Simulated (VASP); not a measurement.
# Nb5HO in VASP: single point with PBE

Aim: the single point of Nb5HO with PBE.

All numbers are computed with VASP 6.6.1; they aren't measurements. Logs are shortened: lines on timing, memory, paths and dates and some standing lists are left out, and cuts for length are marked.

### 1 The cell of the first run

The cell holds a slab with vacuum, 7 atoms: a = 3.300 Å, b = 3.300 Å, c = 27.020 Å, α = 90.00°, β = 90.00°, γ = 90.00°.

### 2 Single point, PBE

The input, INCAR:

```
SYSTEM = Nb5HO
  PREC = Accurate
  ENCUT = 520
  EDIFF = 1E-6
  ISMEAR = -1
  SIGMA = 0.1
  LREAL = .False.
  LASPH = .True.
  NELM = 100
  ALGO = Normal
  ISIF = 2
  LWAVE = .False.
  LCHARG = .False.
  LDIPOL = .True.
  IDIPOL = 3
  DIPOL = 0.5 0.5 0.511
  GGA = PE
  NBANDS = 45
```

The input, KPOINTS:

```
regular mesh
0
Gamma
  9 9 1
  0 0 0
```

The input, POSCAR:

```
Nb5HO
1.0
    3.3000000000      0.0000000000      0.0000000000
    0.0000000000      3.3000000000      0.0000000000
    0.0000000000      0.0000000000     27.0195366247
Nb O H
5 1 1
Direct
    0.0000000000      0.0000000000      0.3330923148
    0.5000000000      0.5000000000      0.3941592393
    0.0000000000      0.0000000000      0.4553067149
    0.5000000000      0.5000000000      0.5163526709
    0.0000000000      0.0000000000      0.5778595769
    0.5000000000      0.0000000000      0.6319883876
    0.5000000000      0.0000000000      0.6678276335
```

Potentials or basis: VASP PAW PBE potentials, release 64 (Nb_sv, O, H).

Launch:

```bash
> cat potpaw_PBE.64/Nb_sv/POTCAR potpaw_PBE.64/O/POTCAR potpaw_PBE.64/H/POTCAR > POTCAR
> mpirun -np 1 vasp_std > vasp.out
```

OUTCAR:

```text
SYSTEM = Nb5HO
   PREC = Accurate
   ENCUT = 520
   EDIFF = 1E-6
   ISMEAR = -1
   LREAL = .False.
   LASPH = .True.
   NELM = 100
   ISIF = 2
   GGA = PE

 ion  position               nearest neighbor table
   1  0.000  0.000  0.333-   2 2.86   2 2.86   2 2.86   2 2.86
   2  0.500  0.500  0.394-   1 2.86   1 2.86   1 2.86   1 2.86   3 2.86   3 2.86   3 2.86   3 2.86

   3  0.000  0.000  0.455-   4 2.86   4 2.86   4 2.86   4 2.86   2 2.86   2 2.86   2 2.86   2 2.86

   4  0.500  0.500  0.516-   3 2.86   3 2.86   3 2.86   3 2.86   5 2.86   5 2.86   5 2.86   5 2.86

   5  0.000  0.000  0.578-   6 2.20   6 2.20   4 2.86   4 2.86   4 2.86   4 2.86
   6  0.500  0.000  0.632-   7 0.97   5 2.20   5 2.20
   7  0.500  0.000  0.668-   6 0.97

  LATTYP: Found a simple tetragonal cell.
 ALAT       =     3.3000000000
 C/A-ratio  =     8.1877383711

  Lattice vectors:

 A1 = (   3.3000000000,   0.0000000000,   0.0000000000)
 A2 = (   0.0000000000,   3.3000000000,   0.0000000000)
 A3 = (   0.0000000000,   0.0000000000,  27.0195366247)

Analysis of symmetry for initial positions (statically):
=====================================================================
 Subroutine PRICEL returns:
 Original cell was already a primitive cell.

 Routine SETGRP: Setting up the symmetry group for a
 simple tetragonal supercell.

 Subroutine GETGRP returns: Found  4 space group operations
 (whereof  4 operations were pure point group operations)
 out of a pool of 16 trial point group operations.

The static configuration has the point symmetry C_2v.

Analysis of symmetry for dynamics (positions and initial velocities):
=====================================================================
 Subroutine PRICEL returns:
 Original cell was already a primitive cell.

 Routine SETGRP: Setting up the symmetry group for a
 simple tetragonal supercell.

 Subroutine GETGRP returns: Found  4 space group operations
 (whereof  4 operations were pure point group operations)
 out of a pool of 16 trial point group operations.

The dynamic configuration has the point symmetry C_2v.

 Subroutine INISYM returns: Found  4 space group operations
 (whereof  4 operations are pure point group operations),
 and found     1 'primitive' translations

----------------------------------------------------------------------------------------

                                     Primitive cell

  volume of cell :     294.2428
[... 108 lines left out ...]
   PSTRESS=    0.0 pullay stress
   NELECT =      72.0000    total number of electrons
   NUPDOWN=      -1.0000    fix difference up-down
   EMIN   =  10.00;   EMAX   =-10.00  energy-range for DOS
   EFERMI =   0.00;   METHOD = LEGACY
   ISMEAR =    -1;   SIGMA  =   0.10  broadening in eV -4-tet -1-fermi 0-gaus
   EFERMI_NEDOS =   21; number of points for ismear=-14 and -15
   IALGO  =     38    algorithm
   IMIX   =      4    mixing-type and parameters
     AMIX     =   0.40;   BMIX     =  1.00
     AMIX_MAG =   1.60;   BMIX_MAG =  1.00
  volume/ion in A,a.u.               =      42.03       283.66
  Fermi-wavevector in a.u.,A,eV,Ry     =   1.023962  1.935007 14.265677  1.048498
  Thomas-Fermi vector in A             =   2.157723
   LORBIT       =      0    0 simple, 1 ext, 2 COOP (PROOUT), +10 PAW based schemes
   GGA     = PE    functional components
   LHFCALC =     F    Hartree Fock is set to
   AEXX    =    0.0000 exact exchange contribution
   IVDW    =     0    specifies the selected vdW correction
   LEPSILON=     F    determine dielectric tensor
   LRPA    =     F    only Hartree local field effects (RPA)
 non-spin polarized calculation
  energy-cutoff  :      520.00
  volume of cell :      294.24
 maximum number of plane-waves:      7976
 NGX is ok and might be reduce to    28
   NGX = 13   NGY = 13   NGZ =101

 dipolmoment           0.000000      0.000000      0.050974 electrons x Angstroem

 number of electron      72.0000007 magnetization

 dipolmoment           0.000000      0.000000     -0.122335 electrons x Angstroem

 Free energy of the ion-electron system (eV)
  ---------------------------------------------------
  ext. energy  EPLUGINS =         0.00000000
  ---------------------------------------------------
  free energy    TOTEN  =       -60.02860244 eV

  energy without entropy =      -59.78328942  energy(sigma->0) =      -59.90594593

 E-fermi :   1.9538     XC(G=0):  -5.0753

 val. band max:        1.9367890646   @ k =   0.1111   0.0000   0.0000
 cond. band min:       1.9617223114   @ k =   0.0000   0.2222   0.0000
 fundamental gap:      0.0249332468
 Fermi energy:         1.9538015715

 k-point     1 :       0.0000    0.0000    0.0000
  band No.  band energies     occupation
      1     -53.2924      2.00000
      2     -53.0954      2.00000
      3     -52.4843      2.00000
      4     -52.3156      2.00000
      5     -52.1594      2.00000
      6     -29.4303      2.00000
[... 1141 lines left out ...]
     44       5.2591      0.00000
     45       5.3592      0.00000

 [... further k-points ...]

------------------------ aborting loop because EDIFF is reached ----------------------------------------

 vacuum level on the upper side and lower side of the slab       (xc-potential included)        -1.113         0.990

  FORCE on cell =-STRESS in cart. coord.  units (eV):
  Direction    XX          YY          ZZ          XY          YZ          ZX
  --------------------------------------------------------------------------------------
  -------------------------------------------------------------------------------------
  Total       -6.8139286     -2.5681529     -1.7726967      0.0000000      0.0000000      0.0000000
  in kB      -37.1024328    -13.9838153     -9.6524874      0.0000000      0.0000000      0.0000000
  external PRESSURE =     -20.2462452 kB  Pullay stress =       0.0000000 kB

 VOLUME and BASIS-vectors are now :
 -----------------------------------------------------------------------------
  energy-cutoff  :      520.00
  volume of cell :      294.24
      direct lattice vectors                 reciprocal lattice vectors
     3.300000000  0.000000000  0.000000000     0.303030303  0.000000000  0.000000000
     0.000000000  3.300000000  0.000000000     0.000000000  0.303030303  0.000000000
     0.000000000  0.000000000 27.019536625     0.000000000  0.000000000  0.037010257

 POSITION                                       TOTAL-FORCE (eV/Angst)
 -----------------------------------------------------------------------------------
      0.00000      0.00000      9.00000         0.000000      0.000000      1.023794
      1.65000      1.65000     10.65000         0.000000      0.000000     -1.007987
      0.00000      0.00000     12.30218         0.000000      0.000000     -0.000373
      1.65000      1.65000     13.95161         0.000000      0.000000     -0.000757
      0.00000      0.00000     15.61350         0.000000      0.000000     -0.007727
      1.65000      0.00000     17.07603         0.000000      0.000000     -0.111959
      1.65000      0.00000     18.04439         0.000000      0.000000      0.105010
 -----------------------------------------------------------------------------------
    total drift:                                0.000000      0.000000      0.000553

  FREE ENERGIE OF THE ION-ELECTRON SYSTEM (eV)
  ---------------------------------------------------
  free  energy   TOTEN  =       -60.0286024406 eV

  energy  without entropy=      -59.7832894200  energy(sigma->0) =      -59.90594593

 vacuum level on the upper side and lower side of the slab         3.661         5.694
```

Run time: 9.4 min. Hardware: 1 thread of AMD EPYC 7R13 (Zen 3), shared host; peak memory 0.55 GiB.

Results:

- Free energy: -60.0286 eV
- Largest force: 1.024 eV/Å
- Band gap on the k mesh: zero (bands 36 and 37 overlap by 0.68 eV)

Forces in eV/Å, atoms in the order of the input:
```
Nb   0.000  0.000  1.024
Nb   0.000  0.000 -1.008
Nb   0.000  0.000  0.000
Nb   0.000  0.000 -0.001
Nb   0.000  0.000 -0.008
O    0.000  0.000 -0.112
H    0.000  0.000  0.105
```
